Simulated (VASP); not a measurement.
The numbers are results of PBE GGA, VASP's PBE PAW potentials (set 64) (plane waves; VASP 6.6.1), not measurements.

The input files of a VASP run:

**INCAR**
```
LWAVE=.FALSE.
LVHAR=.TRUE.
GGA=PE   # PBE
PREC=Normal
LREAL=Auto   # projection in real space or not
LASPH=.TRUE.
SYMPREC=1E-4
NELM=100
SIGMA=0.1   # width (eV)
ISMEAR=1
EDIFF=1E-6   # SCF stop (eV)
LCHARG=.FALSE.
ALGO=Normal   # blocked Davidson
ENCUT=400
SYSTEM=Al, (111) planes slid
NELMIN=4
LORBIT=11   # lm-projected
```

### KPOINTS
```
kpoints
0
Gamma
14 14 2
0 0 0
```

### POSCAR
```
Al, (111) planes slid
2.8637820
  1.0000000000   0.0000000000   0.0000000000
 -0.5000000000   0.8660254167   0.0000000000
  0.5000000000   0.2886752553   7.3484703095
Al
9
Cart
  0.4999995001   0.8660257054   0.0024140276
  0.4999999999   0.2886751519   0.8210811706
  0.0000005001   0.5773500150   1.6318906685
  0.4999995001   0.8660257442   2.4506282348
  0.5000000000   0.2886751907   3.2667183853
  0.9999999999   0.5773503425   4.0828158843
  0.5000005000   0.8660252057   4.9015534506
  0.4999995000   0.2886755180   5.7123629485
  0.9999999999   0.5773503813   6.5310300914
```

POTCAR, in this order: Al (PBE.64 set). Program: vasp_std. Read from the step before: WAVECAR.

What VASP printed:

### OSZICAR
```
       N       E                     dE             d eps       ncg     rms          rms(c)
DAV:   1    -0.336377765944E+02   -0.33638E+02   -0.22869E-03  4238   0.192E-01    0.409E-02
DAV:   2    -0.336426316570E+02   -0.48551E-02   -0.56430E-02  4648   0.943E-01    0.170E-01
DAV:   3    -0.336374360613E+02    0.51956E-02   -0.37261E-02  4850   0.775E-01    0.515E-03
DAV:   4    -0.336374700176E+02   -0.33956E-04   -0.39176E-04  4320   0.643E-02    0.274E-03
DAV:   5    -0.336374709515E+02   -0.93398E-06   -0.13143E-05  3924   0.124E-02    0.207E-03
DAV:   6    -0.336374709838E+02   -0.32289E-07   -0.17923E-06  2934   0.417E-03
   1 F= -.33637471E+02 E0= -.33637628E+02  d E =0.471432E-03
```

### OUTCAR
```
------------------------ aborting loop because EDIFF is reached ----------------------------------------
  FORCE on cell =-STRESS in cart. coord.  units (eV):
  Direction    XX          YY          ZZ          XY          YZ          ZX
  --------------------------------------------------------------------------------------
  Total       -0.5244790     -0.5244790     -0.4452902     -0.0000000     -0.0000000      0.0000000
  in kB       -5.6220049     -5.6220051     -4.7731635     -0.0000000     -0.0000001      0.0000000
  external PRESSURE =      -5.3390578 kB  Pullay stress =       0.0000000 kB
  volume of cell :      149.47
      direct lattice vectors                 reciprocal lattice vectors
     2.863782000  0.000000000  0.000000000     0.349188590  0.201604124 -0.031679031
    -1.431891000  2.480108000  0.000000000     0.000000000  0.403208247 -0.015839520
     1.431891000  0.826703000 21.044417000     0.000000000  0.000000000  0.047518541
 POSITION                                       TOTAL-FORCE (eV/Angst)
 -----------------------------------------------------------------------------------
      1.43189      2.48011      0.00691         0.000000      0.000000      0.015204
      1.43189      0.82670      2.35140        -0.000000      0.000000      0.009273
      0.00000      1.65340      4.67338        -0.000000      0.000000      0.029059
      1.43189      2.48011      7.01807        -0.000000     -0.000000     -0.013420
      1.43189      0.82670      9.35517        -0.000000     -0.000000      0.000000
      2.86378      1.65341     11.69229        -0.000000      0.000000      0.013420
      1.43189      2.48011     14.03698         0.000000     -0.000000     -0.029059
      1.43189      0.82670     16.35896        -0.000000     -0.000000     -0.009273
      2.86378      1.65341     18.70345        -0.000000     -0.000000     -0.015204
 -----------------------------------------------------------------------------------
    total drift:                               -0.000017     -0.000028     -0.000107
  FREE ENERGIE OF THE ION-ELECTRON SYSTEM (eV)
  ---------------------------------------------------
  free  energy   TOTEN  =       -33.6374709838 eV

  energy  without entropy=      -33.6379424154  energy(sigma->0) =      -33.63762813

 total charge

# of ion       s       p       d       tot
------------------------------------------
    1        0.435   0.332   0.000   0.767
    2        0.430   0.335   0.000   0.765
    3        0.427   0.340   0.000   0.767
    4        0.428   0.337   0.000   0.765
    5        0.428   0.337   0.000   0.765
    6        0.428   0.337   0.000   0.765
    7        0.427   0.340   0.000   0.767
    8        0.430   0.335   0.000   0.765
    9        0.435   0.332   0.000   0.767
--------------------------------------------------
tot          3.867   3.025   0.000   6.893
```
(Selected blocks of OUTCAR.)

The cell is a supercell, built from Al (fcc). VASP warned that the highest band is occupied, so more bands are needed.
